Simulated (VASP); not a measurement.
Level of theory: LDA (Ceperley-Alder, Perdew-Zunger), VASP's LDA PAW potentials (set 64) (plane waves; VASP).

VASP ran on this input.

### INCAR
```
SYSTEM=Nb
ALGO=Normal   ! blocked Davidson
IBRION=2   ! conjugate gradients
ISIF=3   ! ions, shape and volume
LWAVE=.FALSE.
PREC=Accurate
LASPH=.TRUE.   ! aspherical one-centre terms
NSW=40
LREAL=.FALSE.
ISMEAR=1
LCHARG=.FALSE.
SIGMA=0.1
EDIFFG=-0.02
PSTRESS=300   ! kbar
NELM=100   ! most electronic steps
ENCUT=500
LMAXMIX=4   ! l cut-off of mixed one-centre charges
EDIFF=1E-6
```

**KPOINTS**
```
Automatic mesh
0
Gamma
16 16 16
0 0 0
```

**POSCAR**
```
Nb
1
   -1.5581833771     1.5581833771     1.5581833771
    1.5581833771    -1.5581833771     1.5581833771
    1.5581833771     1.5581833771    -1.5581833771
Nb
1
Direct
  0.0000000000   0.0000000000   1.0000000000
```

POTCAR, in this order: Nb_sv (LDA.64 set). Program: vasp_std.

**Question.** What does the run give for the energy per atom (σ→0, without the PV term) and band gap (on the k-mesh)?

**Answer.** 
The energy per atom (σ→0) comes out as -11.088 eV/atom and the band gap (on the k-mesh) comes out as none (metal, semimetal or under 0.01 eV).

OSZICAR:
```
...
DAV:   6    -0.111102368883E+02    0.27894E+00   -0.55922E-01  4532   0.108E+01    0.364E+00
DAV:   7    -0.110816845306E+02    0.28552E-01   -0.18598E-01  4568   0.613E+00    0.919E-01
DAV:   8    -0.110873512632E+02   -0.56667E-02   -0.14041E-02  3462   0.176E+00    0.297E-02
DAV:   9    -0.110874265216E+02   -0.75258E-04   -0.12471E-03  4940   0.369E-01    0.546E-02
DAV:  10    -0.110874340033E+02   -0.74817E-05   -0.15700E-05  3490   0.463E-02    0.406E-02
DAV:  11    -0.110874295724E+02    0.44309E-05   -0.20531E-05  3204   0.970E-02    0.547E-03
DAV:  12    -0.110874295648E+02    0.76250E-08   -0.17621E-07  1806   0.606E-03
   1 F= -.82539090E+01 E0= -.82540429E+01  d E =-.825391E+01
```

The compound is Nb in the bcc structure. It was relaxed first under an external pressure of 30 GPa. With PSTRESS set, F and E0 in the last line of OSZICAR include the PV term, so they are enthalpies and lie above the energy.
